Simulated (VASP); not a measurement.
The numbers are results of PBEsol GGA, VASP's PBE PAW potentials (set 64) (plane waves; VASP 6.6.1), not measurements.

VASP ran on this input.

### KPOINTS
```
K-points
0
gamma
 10 10 6
0 0 0
```

INCAR:
```
SYSTEM = InN
PREC = Accurate
ENCUT = 620
EDIFF = 1E-6
NELM = 100
ALGO = Normal
LREAL = .FALSE.
LASPH = .TRUE.
ISMEAR = 1
SIGMA = 0.1
GGA = PS
LMAXMIX = 4
LWAVE = .FALSE.
LCHARG = .FALSE.
IBRION = 2
ISIF = 3
NSW = 40
EDIFFG = -0.02
PSTRESS = 100
```

POSCAR:
```
InN
1.0
  3.4986276310   0.0000000000   0.0000000000
 -1.7493138155   3.0299009251   0.0000000000
  0.0000000000   0.0000000000   5.6502286080
In N
2 2
Cart
 -0.0000017493   2.0199349600   5.6389331100
  1.7493155648   1.0099659651   2.8138188060
 -0.0000017493   2.0199349600   2.1301312260
  1.7493155648   1.0099659651   4.9552455300
```

POTCAR, in this order: In_d N (PBE.64 set). Program: vasp_std.

Energy and stress use the plane-wave basis of the starting cell. Unless said otherwise, spin-orbit coupling is left out, though it shifts the bands of the heavy elements here.

### Question
Predict the energy per atom (σ→0), volume per atom, band gap (on the k-mesh).

### Answer

```
Item                                                        Result
------------------------  ----------------------------------------
energy per atom (σ→0)                               -5.762 eV/atom
band gap (on the k-mesh)  none (metal, semimetal or under 0.01 eV)
volume per atom                                     14.54 Å^3/atom
```

File OSZICAR:
```
...
DAV:   4    -0.230499267570E+02    0.10601E-02   -0.30771E-02  3762   0.187E+00    0.400E-01
DAV:   5    -0.230497001781E+02    0.22658E-03   -0.25204E-03  3080   0.446E-01    0.318E-01
DAV:   6    -0.230495128910E+02    0.18729E-03   -0.77283E-04  3340   0.451E-01    0.152E-01
DAV:   7    -0.230494802285E+02    0.32663E-04   -0.20025E-04  3668   0.152E-01    0.301E-02
DAV:   8    -0.230494889349E+02   -0.87064E-05   -0.95458E-06  3002   0.261E-02    0.267E-02
DAV:   9    -0.230494808306E+02    0.81043E-05   -0.13951E-05  2916   0.442E-02    0.434E-03
DAV:  10    -0.230494809650E+02   -0.13444E-06   -0.18921E-06  2356   0.978E-03
   3 F= -.19420094E+02 E0= -.19420174E+02  d E =-.283900E-01
```

The structure was generated: InN was put into the wurtzite type (P6_3mc), which is its known phase at ambient pressure. Wurtzite InN is a semiconductor; that no gap is found here is a known failure of GGAs. This run relaxes it under an external pressure of 10 GPa. F and E0 in the log's last line are enthalpies, with the pressure-volume term included; the energy per atom in the table leaves it out. Symmetry was kept, so distortions that lower it aren't found.
